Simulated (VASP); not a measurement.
A run of VASP 6.6.1 is set up as follows.

INCAR

```
SYSTEM = Na2Nb2Se4Cl
PREC = Accurate ; ENCUT = 520
EDIFF = 1E-6 ; ISMEAR = 0
SIGMA = 0.1 ; LREAL = .False.
LASPH = .True. ; NELM = 100
ALGO = Fast ; ISIF = 2
LWAVE = .False. ; LCHARG = .False.
GGA = PE ; NBANDS = 46
```

File KPOINTS:

```
Automatic mesh
0
Gamma
  5 5 1
  0 0 0
```

File POSCAR:

```
Na2Nb2Se4Cl
1.0
    1.7703330000      3.0744260000      0.0781340000
   -1.7366670000      3.0549890000      0.0360800000
    0.1859030000      0.2915000000     15.6737690000
Se Nb Na Cl
4 2 2 1
Direct
    0.3365683625      0.2825212778      0.1287515594
    0.6670315264      0.7172175021      0.6492259106
    0.2678796856      0.2530808406      0.3036416660
    0.5992028895      0.7214106078      0.8539848575
    0.9932941549      0.9163174199      0.2242126461
    1.0342286845     -0.0674364655      0.7425869734
    1.0275544760      0.0535005574     -0.0118930068
    1.1325116766     -0.0014891330      0.5730358193
    0.7202582456      0.7840446853      0.5047287612
```

Potentials or basis: VASP PAW PBE potentials, release 64 (Se, Nb_sv, Na_pv, Cl).

Run with:

```sh
$ cat potpaw_PBE.64/Se/POTCAR potpaw_PBE.64/Nb_sv/POTCAR potpaw_PBE.64/Na_pv/POTCAR potpaw_PBE.64/Cl/POTCAR > POTCAR
$ mpirun -np 1 vasp_std > vasp.out
```

**Question.** Estimate the pressure.

**Answer.** 30.0 GPa.

**Question.** What does it give for the largest force?

**Answer.** 8.490 eV/Å.

**Question.** Predict the band gap on the k mesh.

**Answer.** None (metal or under the smearing width).

Forces in eV/Å, atoms in the order of the input:
```
Se   1.049 -0.405 -3.899
Se   5.278  0.052  6.650
Se   1.152  1.798  6.631
Se   2.038 -0.183  0.278
Nb  -2.244 -1.205 -2.742
Nb  -3.572  1.500  4.221
Na  -0.247 -0.376  0.162
Na  -5.703 -2.744 -3.738
Cl   2.249  1.564 -7.563
```

Caveat: the k mesh is coarse (spacing up to 0.41 Å⁻¹), so the values aren't converged; the pressure on the cell as given is tens of GPa; an odd number of electrons without spin polarisation forces a metal; a magnetic or distorted state may lie lower.

Time and hardware: the PBE single point behind this (9 atoms in its input) took 2.8 min of wall time on one MPI rank of Intel Xeon 6975P-C (Granite Rapids). The host was shared with other jobs.
